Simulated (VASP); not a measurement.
Energy against volume of EuS (rock salt). Level of theory: revPBE GGA, VASP's PBE PAW potentials (set 64) (plane waves; VASP). Numerical set-up: 520 eV cut-off, 8×8×8 Γ-centred mesh, Gaussian smearing of 0.050 eV, potentials Eu_2 S.

The 4f electrons are frozen in the core of the lanthanide potential, so 4f levels, which can set the real gap, and their magnetism are missing.

```tsv
V (Å³/atom)	E (eV/atom)
25.329	-5.02733
26.112	-5.03154
26.895	-5.02798
27.679	-5.01780
```

### Question
Fit these four points and predict the energy of the run at 24.545 Å³/atom.

### Answer
A cubic in V^(−2/3), the third-order Birch-Murnaghan form, passes through the four points with V0 = 26.12 Å³/atom and B0 = 53 GPa, and gives -5.0140 eV/atom there. The run gave -5.0140 eV/atom, -0.1 meV/atom from the fit; all five points give B0 = 53 GPa.

The compound is EuS in the rock salt structure. It was relaxed first.
